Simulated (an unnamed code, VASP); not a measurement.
# TeWSe: VASP beside the unnamed code

Aim: how closely do two programs agree when they are given the same cell, functional and k mesh? The cell is taken from a series of runs on this material, whose earlier steps may have relaxed, scaled, displaced or heated it; both programs get it as it stands.

Method: plane waves, with VASP 6.6.1 beside it; PBEsol, in the unnamed code.

## (1) Starting point

The cell holds 3 atoms: 1 W, 1 Se and 1 Te. Cell: a = 3.280 Å, b = 3.280 Å, c = 30.400 Å, α = 90.0°, β = 90.0°, γ = 120.0°. Vacuum lies along c.

As a file:

```cif
data_structure
_symmetry_space_group_name_H-M 'P 1'
_symmetry_Int_Tables_number 1
_cell_length_a 3.2799
_cell_length_b 3.2799
_cell_length_c 30.4000
_cell_angle_alpha 90.000
_cell_angle_beta 90.000
_cell_angle_gamma 120.000
_cell_volume 283.22
loop_
_atom_site_label
_atom_site_type_symbol
_atom_site_fract_x
_atom_site_fract_y
_atom_site_fract_z
_atom_site_occupancy
W1 W 0.33333 0.66667 0.33065 1
Se2 Se 0.66667 0.33333 0.38519 1
Te3 Te 0.66667 0.33333 0.26771 1
```

## (2) VASP: zone-centre phonons, PBEsol

Second derivatives magnify differences that forces hide, and they need a tight electronic threshold.

Lines of VASP's logs that name or quote its potential files are left out.

File INCAR:

```
SYSTEM = TeWSe
PREC = Accurate
ENCUT = 600
EDIFF = 1E-08
NELM = 120
ISMEAR = 0
SIGMA = 0.01
LREAL = .FALSE.
ALGO = Normal
GGA = PS
NBANDS = 15
LASPH = .TRUE.
LORBIT = 11
LWAVE = .FALSE.
LCHARG = .FALSE.
ISIF = 2
IBRION = 8
GGA_COMPAT = .FALSE.
EFERMI = MIDGAP
NELMDL = -8
KPAR = 2
```

File POSCAR:

```
TeWSe
1.0
    3.2798901370      0.0000000000      0.0000000000
   -1.6399450685      2.8404681803      0.0000000000
    0.0000000000      0.0000000000     30.4000000000
W Se Te
1 1 1
Direct
    0.3333333333      0.6666666667      0.3306500606
    0.6666666666      0.3333333334      0.3851883982
    0.6666666666      0.3333333334      0.2677141727
```

File KPOINTS:

```
Automatic mesh
0
Gamma
9 9 1
0 0 0
```

Potentials, in the order of the species: W, Se and Te (PBE family, release 64).

Run with:

```
> mpirun -np 2 vasp_std
```

Numbers of over 12 decimals in the logs are rounded to 6 here.

The program printed:

```text
[banner, memory and clock lines left out]
running    2 mpi-ranks, on    1 nodes
 distrk:  each k-point on    1 cores,    2 groups
 distr:  one band on    1 cores,    1 groups

 POSCAR found type information on POSCAR W SeTe
 POSCAR found :  3 types and       3 ions
|                                                                             |
|               ----> ADVICE to this user running VASP <----                  |
|                                                                             |
|     You enforced a specific xc type in the INCAR file but a different       |
|     [... a line on the potential file left out ...]
|     I HOPE YOU KNOW WHAT YOU ARE DOING!                                     |
|                                                                             |

 LDA part: xc-table for (Slater+PW92), standard interpolation
 POSCAR, INCAR and KPOINTS ok, starting setup
 FFT: planning ... GRIDC
 FFT: planning ... GRID_SOFT
 FFT: planning ... GRID
 WAVECAR not read
 entering main loop
       N       E                     dE             d eps       ncg     rms          rms(c)
DAV:   1     0.136883421627E+03    0.13688E+03   -0.58477E+03   360   0.934E+02
DAV:   2    -0.703321035537E+01   -0.14392E+03   -0.13304E+03   616   0.155E+02
DAV:   3    -0.225516226239E+02   -0.15518E+02   -0.15370E+02   514   0.640E+01
DAV:   4    -0.229193317677E+02   -0.36771E+00   -0.36617E+00   487   0.127E+01
DAV:   5    -0.229284561280E+02   -0.91244E-02   -0.91231E-02   550   0.183E+00
DAV:   6    -0.229285744751E+02   -0.11835E-03   -0.11835E-03   497   0.183E-01
DAV:   7    -0.229285765303E+02   -0.20551E-05   -0.20553E-05   550   0.229E-02
DAV:   8    -0.229285765559E+02   -0.25633E-07   -0.25503E-07   483   0.219E-03    0.230E+01
DAV:   9    -0.222482143444E+02    0.68036E+00   -0.14568E+00   543   0.833E+00    0.103E+01
DAV:  10    -0.221062074935E+02    0.14201E+00   -0.10018E+00   444   0.669E+00    0.406E+00
DAV:  11    -0.220384798198E+02    0.67728E-01   -0.19714E-01   438   0.354E+00    0.812E-01
DAV:  12    -0.220377292903E+02    0.75053E-03   -0.29391E-02   458   0.106E+00    0.499E-01
DAV:  13    -0.220361286936E+02    0.16006E-02   -0.42279E-03   472   0.443E-01    0.179E-01
DAV:  14    -0.220358919302E+02    0.23676E-03   -0.11537E-03   458   0.220E-01    0.820E-02
[...]
DAV:  25    -0.220366400125E+02   -0.36041E-05   -0.74675E-08   422   0.822E-04    0.569E-04
DAV:  26    -0.220366417696E+02   -0.17571E-05   -0.35299E-08   432   0.918E-04    0.207E-04
DAV:  27    -0.220366427719E+02   -0.10023E-05   -0.18235E-08   410   0.466E-04    0.759E-04
DAV:  28    -0.220366428497E+02   -0.77809E-07   -0.28602E-10   418   0.201E-04    0.357E-04
DAV:  29    -0.220366430016E+02   -0.15186E-06   -0.89255E-10   335   0.174E-04    0.107E-04
DAV:  30    -0.220366430326E+02   -0.31022E-07    0.44951E-10   397   0.771E-05    0.308E-05
DAV:  31    -0.220366430599E+02   -0.27305E-07    0.39796E-10   285   0.784E-05    0.261E-05
DAV:  32    -0.220366430665E+02   -0.65872E-08    0.62327E-10   362   0.448E-05
   1 F= -.22036643E+02 E0= -.22036643E+02  d E =0.000000E+00
 Linear response reoptimize wavefunctions to high precision
DAV:   1    -0.220366430684E+02   -0.19095E-08    0.68248E-10   313   0.204E-05
DAV:   2    -0.220366430685E+02   -0.72760E-10    0.70329E-10   369   0.778E-06
 Linear response DOF=           6
 Linear response progress:
  Degree of freedom:   1/  6
       N       E                     dE             d eps       ncg     rms          rms(c)
RMM:   1    -0.117115510882E+00   -0.11712E+00   -0.10153E-01  2141   0.176E+00
RMM:   2    -0.113371854042E+00    0.37437E-02   -0.29416E-03  1875   0.317E-01    0.141E-01
RMM:   3    -0.112890287876E+00    0.48157E-03   -0.26338E-04  1946   0.852E-02    0.833E-02
RMM:   4    -0.112714251254E+00    0.17604E-03   -0.31735E-04  1901   0.103E-01    0.119E-02
RMM:   5    -0.112747352960E+00   -0.33102E-04   -0.39657E-06  2188   0.128E-02    0.404E-03
RMM:   6    -0.112758864402E+00   -0.11511E-04   -0.27386E-07  2190   0.358E-03    0.759E-04
RMM:   7    -0.112755652298E+00    0.32121E-05    0.13116E-07  2186   0.949E-04    0.350E-04
RMM:   8    -0.112754386752E+00    0.12655E-05    0.35349E-07  2274   0.364E-04    0.117E-04
RMM:   9    -0.112754272309E+00    0.11444E-06    0.15477E-07  2262   0.991E-05    0.510E-05
RMM:  10    -0.112754291268E+00   -0.18959E-07    0.55114E-08  2270   0.480E-05    0.106E-05
RMM:  11    -0.112754323400E+00   -0.32132E-07    0.25958E-08  2365   0.153E-05    0.430E-06
RMM:  12    -0.112754339732E+00   -0.16333E-07    0.10390E-08  2213   0.786E-06    0.121E-06
RMM:  13    -0.112754342223E+00   -0.24910E-08    0.76289E-09  2101   0.348E-06    0.411E-07
 first order change of Fermi-energy  -0.46284E-04
 force on displaced ion       1 direction 1 : -17.220  -0.002   0.000
 Linear response progress:
  Degree of freedom:   2/  6
       N       E                     dE             d eps       ncg     rms          rms(c)
RMM:   1    -0.160324988111E+00   -0.16032E+00   -0.11873E-01   687   0.189E+00
RMM:   2    -0.151904753144E+00    0.84202E-02   -0.50839E-03   558   0.417E-01    0.169E-01
RMM:   3    -0.151451091370E+00    0.45366E-03   -0.34625E-04   615   0.993E-02    0.101E-01
RMM:   4    -0.151432429196E+00    0.18662E-04   -0.24155E-04   585   0.864E-02    0.338E-02
[...]
Degree of freedom:   3/  6
       N       E                     dE             d eps       ncg     rms          rms(c)
RMM:   1    -0.709295767573E-01   -0.70930E-01    0.51435E-02  2938   0.149E+00
RMM:   2    -0.700818399970E-01    0.84774E-03   -0.21182E-03  1980   0.301E-01    0.983E-02
RMM:   3    -0.701742621519E-01   -0.92422E-04   -0.84552E-05  2070   0.477E-02    0.590E-02
RMM:   4    -0.703231933666E-01   -0.14893E-03   -0.33225E-05  2068   0.317E-02    0.660E-03
RMM:   5    -0.702885649544E-01    0.34628E-04   -0.12210E-06  2135   0.639E-03    0.207E-03
RMM:   6    -0.702780415591E-01    0.10523E-04   -0.59374E-08  2241   0.191E-03    0.594E-04
RMM:   7    -0.702814154272E-01   -0.33739E-05    0.46295E-08  2131   0.738E-04    0.155E-04
RMM:   8    -0.702809742220E-01    0.44121E-06    0.14388E-07  2282   0.171E-04    0.499E-05
RMM:   9    -0.702807271882E-01    0.24703E-06    0.54682E-08  2282   0.456E-05    0.217E-05
RMM:  10    -0.702804993209E-01    0.22787E-06    0.29202E-08  2092   0.335E-05    0.411E-06
RMM:  11    -0.702805180294E-01   -0.18709E-07    0.28145E-09  2363   0.893E-06    0.291E-06
RMM:  12    -0.702805252375E-01   -0.72080E-08    0.27437E-09  2074   0.506E-06    0.800E-07
 first order change of Fermi-energy   0.14834E-03
 force on displaced ion       2 direction 1 :  -9.136  -0.000   0.000
 Linear response progress:
  Degree of freedom:   4/  6
       N       E                     dE             d eps       ncg     rms          rms(c)
RMM:   1    -0.131297157101E+00   -0.13130E+00    0.87355E-02   822   0.159E+00
RMM:   2    -0.129636063528E+00    0.16611E-02   -0.29521E-03   576   0.352E-01    0.275E-01
RMM:   3    -0.129481447035E+00    0.15462E-03   -0.46617E-04   608   0.120E-01    0.223E-01
RMM:   4    -0.129560827534E+00   -0.79380E-04   -0.38124E-04   598   0.828E-02    0.616E-02
RMM:   5    -0.129503798335E+00    0.57029E-04   -0.15129E-04   583   0.622E-02    0.116E-02
RMM:   6    -0.129502534436E+00    0.12639E-05   -0.66365E-06   610   0.151E-02    0.251E-03
RMM:   7    -0.129504280492E+00   -0.17461E-05   -0.34268E-07   622   0.277E-03    0.111E-03
RMM:   8    -0.129507568600E+00   -0.32881E-05   -0.40083E-08   632   0.758E-04    0.706E-04
RMM:   9    -0.129512131594E+00   -0.45630E-05   -0.50949E-08   600   0.854E-04    0.285E-04
RMM:  10    -0.129515332216E+00   -0.32006E-05   -0.26326E-08   633   0.539E-04    0.257E-04
RMM:  11    -0.129519616798E+00   -0.42846E-05   -0.85414E-08   657   0.702E-04    0.171E-04
RMM:  12    -0.129520438575E+00   -0.82178E-06   -0.66365E-08   654   0.231E-04    0.599E-05
RMM:  13    -0.129521054354E+00   -0.61578E-06    0.91401E-08   667   0.232E-04    0.366E-05
RMM:  14    -0.129521031832E+00    0.22522E-07    0.48169E-08   694   0.193E-04    0.237E-05
RMM:  15    -0.129521108514E+00   -0.76682E-07    0.85461E-08   696   0.101E-04    0.831E-06
RMM:  16    -0.129521142092E+00   -0.33579E-07   -0.65375E-09   682   0.549E-05    0.743E-06
RMM:  17    -0.129521163804E+00   -0.21712E-07   -0.16728E-08   664   0.272E-05    0.280E-06
RMM:  18    -0.129521168531E+00   -0.47270E-08    0.14821E-08   624   0.158E-05    0.204E-06
 first order change of Fermi-energy   0.35208E+00
 force on displaced ion       2 direction 3 :  -0.000   0.000 -16.156
 Linear response progress:
  Degree of freedom:   5/  6
       N       E                     dE             d eps       ncg     rms          rms(c)
RMM:   1    -0.342866496161E-01   -0.34287E-01    0.59218E-03  2870   0.957E-01
RMM:   2    -0.337760473036E-01    0.51060E-03   -0.11508E-03  2033   0.233E-01    0.671E-02
RMM:   3    -0.337842242465E-01   -0.81769E-05   -0.56293E-05  2019   0.446E-02    0.398E-02
RMM:   4    -0.337956109738E-01   -0.11387E-04   -0.13181E-05  2090   0.198E-02    0.108E-02
RMM:   5    -0.337965694579E-01   -0.95848E-06   -0.15796E-06  2210   0.546E-03    0.261E-03
RMM:   6    -0.337858415849E-01    0.10728E-04   -0.74336E-08  2124   0.251E-03    0.455E-04
RMM:   7    -0.337860808748E-01   -0.23929E-06    0.61716E-08  2245   0.386E-04    0.378E-04
RMM:   8    -0.337859904631E-01    0.90412E-07    0.43758E-08  2269   0.131E-04    0.711E-05
RMM:   9    -0.337859013257E-01    0.89137E-07    0.40638E-08  2291   0.368E-05    0.303E-05
RMM:  10    -0.337858673966E-01    0.33929E-07    0.85509E-09  2278   0.135E-05    0.162E-05
RMM:  11    -0.337858468705E-01    0.20526E-07   -0.29603E-09  2232   0.674E-06    0.337E-06
RMM:  12    -0.337858452055E-01    0.16650E-08   -0.41887E-09  2014   0.279E-06    0.156E-06
 first order change of Fermi-energy  -0.80691E-06
 force on displaced ion       3 direction 1 :  -7.283  -0.000  -0.001
 Linear response progress:
  Degree of freedom:   6/  6
       N       E                     dE             d eps       ncg     rms          rms(c)
RMM:   1    -0.949978645614E-01   -0.94998E-01    0.55976E-02   844   0.114E+00
RMM:   2    -0.943357510274E-01    0.66211E-03   -0.23532E-03   579   0.301E-01    0.235E-01
RMM:   3    -0.941648959166E-01    0.17086E-03   -0.56324E-04   600   0.130E-01    0.200E-01
RMM:   4    -0.941671259180E-01   -0.22300E-05   -0.25187E-04   608   0.719E-02    0.802E-02
RMM:   5    -0.941606664633E-01    0.64595E-05   -0.87682E-05   591   0.505E-02    0.135E-02
RMM:   6    -0.941568078661E-01    0.38586E-05   -0.48621E-06   627   0.110E-02    0.730E-03
RMM:   7    -0.941551553062E-01    0.16526E-05   -0.14954E-06   606   0.592E-03    0.283E-03
RMM:   8    -0.941577057707E-01   -0.25505E-05   -0.21654E-07   631   0.122E-03    0.203E-03
RMM:   9    -0.941618405536E-01   -0.41348E-05   -0.12822E-07   614   0.122E-03    0.711E-04
RMM:  10    -0.941656157928E-01   -0.37752E-05   -0.17806E-08   639   0.660E-04    0.237E-04
RMM:  11    -0.941685822912E-01   -0.29665E-05    0.11152E-08   670   0.600E-04    0.115E-04
RMM:  12    -0.941709389964E-01   -0.23567E-05    0.18203E-07   675   0.501E-04    0.129E-04
RMM:  13    -0.941714750354E-01   -0.53604E-06    0.14549E-07   701   0.377E-04    0.818E-05
RMM:  14    -0.941715537083E-01   -0.78673E-07   -0.26396E-08   681   0.119E-04    0.347E-05
RMM:  15    -0.941715566293E-01   -0.29210E-08   -0.31963E-07   694   0.126E-04    0.150E-05
RMM:  16    -0.941715520120E-01    0.46172E-08   -0.11313E-07   691   0.583E-05    0.769E-06
RMM:  17    -0.941715873076E-01   -0.35296E-07   -0.68340E-08   683   0.378E-05    0.103E-05
RMM:  18    -0.941715813633E-01    0.59442E-08   -0.73620E-08   638   0.144E-05    0.270E-06
 first order change of Fermi-energy   0.58603E+00
 force on displaced ion       3 direction 3 :   0.000  -0.000 -14.166
 Linear response finished
```

OUTCAR, selected parts (step 2):

```text
ion  position               nearest neighbor table
   1  0.333  0.667  0.331-   2 2.52   2 2.52   2 2.52   3 2.69   3 2.69   3 2.69
   2  0.667  0.333  0.385-   1 2.52   1 2.52   1 2.52
   3  0.667  0.333  0.268-   1 2.69   1 2.69   1 2.69

  LATTYP: Found a hexagonal cell.
 ALAT       =     3.2798901370
 C/A-ratio  =     9.2686031331

 Subroutine GETGRP returns: Found  6 space group operations
 (whereof  6 operations were pure point group operations)

The static configuration has the point symmetry C_3v.

 Found     12 irreducible k-points:

   k-points           NKPTS =     12   k-points in BZ     NKDIM =     12   number of bands    NBANDS=     15

   dimension x,y,z NGX =    28 NGY =   28 NGZ =  250
   dimension x,y,z NGXF=    56 NGYF=   56 NGZF=  500

   ENCUT  =  600.0 eV  44.10 Ry    6.64 a.u.   6.55  6.55 60.72*2*pi/ulx,y,z

   NELECT =      18.0000    total number of electrons

 k-points in reciprocal lattice and weights: Automatic mesh
   0.00000000  0.00000000  0.00000000       0.012
   0.11111111 -0.00000000  0.00000000       0.074
   0.22222222 -0.00000000  0.00000000       0.074
   0.33333333 -0.00000000  0.00000000       0.074
   0.44444444 -0.00000000  0.00000000       0.074
   0.11111111  0.11111111  0.00000000       0.074
   0.22222222  0.11111111  0.00000000       0.148
   0.33333333  0.11111111  0.00000000       0.148
   0.44444444  0.11111111  0.00000000       0.074
   0.22222222  0.22222222  0.00000000       0.074
   0.33333333  0.22222222  0.00000000       0.148
   0.33333333  0.33333333  0.00000000       0.025

 average (electrostatic) potential at core
       1 -47.3453       2 -60.2187       3 -96.2820

  Total        2.5302334      2.5302334     -0.0983579      0.0000000      0.0000000      0.0000000
  in kB       14.3135829     14.3135829     -0.5564127      0.0000000      0.0000000      0.0000000
  external PRESSURE =       9.3569177 kB  Pullay stress =       0.0000000 kB

  energy-cutoff  :      600.00
  volume of cell :      283.22
      direct lattice vectors                 reciprocal lattice vectors
     3.279890137  0.000000000  0.000000000     0.304888261  0.176027320  0.000000000
    -1.639945069  2.840468180  0.000000000     0.000000000  0.352054639  0.000000000
     0.000000000  0.000000000 30.400000000     0.000000000  0.000000000  0.032894737

 POSITION                                       TOTAL-FORCE (eV/Angst)
 -----------------------------------------------------------------------------------
     -0.00000      1.89365     10.05176         0.000000     -0.000000     -0.013662
      1.63995      0.94682     11.70973        -0.000000      0.000000     -0.018601
      1.63995      0.94682      8.13851         0.000000     -0.000000      0.032263
 -----------------------------------------------------------------------------------
    total drift:                                0.000000     -0.000000      0.000009

 Eigenvectors and eigenvalues of the dynamical matrix
 ----------------------------------------------------

   1 f  =    8.724311 THz    54.816463 2PiTHz  291.011692 cm-1    36.080835 meV
             X         Y         Z           dx          dy          dz
     -0.000000  1.893645 10.051762     0.000000   -0.000000   -0.656535
      1.639945  0.946823 11.709727     0.000000    0.000000    0.721309
      1.639945  0.946823  8.138511     0.000000    0.000000    0.220625

   2 f  =    6.895409 THz    43.325133 2PiTHz  230.006089 cm-1    28.517108 meV
             X         Y         Z           dx          dy          dz
     -0.000000  1.893645 10.051762     0.000013    0.673459    0.000000
      1.639945  0.946823 11.709727    -0.000014   -0.689724    0.000000
      1.639945  0.946823  8.138511    -0.000005   -0.265958   -0.000000

   3 f  =    6.895409 THz    43.325133 2PiTHz  230.006089 cm-1    28.517108 meV
             X         Y         Z           dx          dy          dz
     -0.000000  1.893645 10.051762    -0.673459    0.000013   -0.000000
      1.639945  0.946823 11.709727     0.689724   -0.000014    0.000000
      1.639945  0.946823  8.138511     0.265958   -0.000005    0.000000

   4 f  =    6.124675 THz    38.482465 2PiTHz  204.297153 cm-1    25.329607 meV
             X         Y         Z           dx          dy          dz
     -0.000000  1.893645 10.051762     0.000000   -0.000000    0.313105
      1.639945  0.946823 11.709727     0.000000    0.000000    0.526709
      1.639945  0.946823  8.138511     0.000000    0.000000   -0.790280

   5 f  =    4.191935 THz    26.338704 2PiTHz  139.827901 cm-1    17.336442 meV
             X         Y         Z           dx          dy          dz
     -0.000000  1.893645 10.051762    -0.000000   -0.274737   -0.000000
      1.639945  0.946823 11.709727    -0.000001   -0.567543   -0.000000
      1.639945  0.946823  8.138511     0.000001    0.776154    0.000000

   6 f  =    4.191935 THz    26.338704 2PiTHz  139.827901 cm-1    17.336442 meV
             X         Y         Z           dx          dy          dz
     -0.000000  1.893645 10.051762    -0.274737    0.000000    0.000000
      1.639945  0.946823 11.709727    -0.567543    0.000001    0.000000
      1.639945  0.946823  8.138511     0.776154   -0.000001    0.000000

   7 f/i=    0.000425 THz     0.002673 2PiTHz    0.014192 cm-1     0.001760 meV
             X         Y         Z           dx          dy          dz
     -0.000000  1.893645 10.051762    -0.000000    0.000000   -0.686241
      1.639945  0.946823 11.709727    -0.000000    0.000000   -0.449768
      1.639945  0.946823  8.138511    -0.000000    0.000000   -0.571649

   8 f/i=    0.000592 THz     0.003722 2PiTHz    0.019759 cm-1     0.002450 meV
             X         Y         Z           dx          dy          dz
     -0.000000  1.893645 10.051762     0.218441   -0.650582   -0.000000
      1.639945  0.946823 11.709727     0.143120   -0.426253   -0.000000
      1.639945  0.946823  8.138511     0.181975   -0.541975   -0.000000

   9 f/i=    0.000592 THz     0.003722 2PiTHz    0.019759 cm-1     0.002450 meV
             X         Y         Z           dx          dy          dz
     -0.000000  1.893645 10.051762     0.650582    0.218441   -0.000000
      1.639945  0.946823 11.709727     0.426253    0.143120   -0.000000
      1.639945  0.946823  8.138511     0.541975    0.181975   -0.000000

 ELASTIC MODULI CONTR FROM IONIC RELAXATION (kBar)
 Direction    XX          YY          ZZ          XY          YZ          ZX
 --------------------------------------------------------------------------------
 XX        -110.5045    -75.4393   -235.5612      0.0000      7.4065     -0.0000
 YY         -75.4393   -110.5045   -235.5612      0.0000     -7.4065      0.0000
 ZZ        -235.5612   -235.5612   -596.8520      0.0000      0.0000      0.0000
 XY           0.0000      0.0000      0.0000    -17.5326     -0.0000      8.0168
 YZ           7.4065     -7.4065      0.0000     -0.0000   -274.6809     -0.0000
 ZX          -0.0000      0.0000      0.0000      8.0168     -0.0000   -239.9406
 --------------------------------------------------------------------------------
```

(Continued in part 2 of 2.)

[Lines on the potential files, build, host, timing and source positions are cut from VASP's logs without a mark.]

[Logs are printed without paths, hosts, clocks, repeated set-up lines and the standing remarks that a program may print on its own settings, such as how far it seeks lower states.]

[Hosts, paths, dates, database ids (printed as entryN), source tags and the programs' standing remarks are cut or masked in the printed files.]

[VASP runs that did not converge can be left out without a line of their own.]
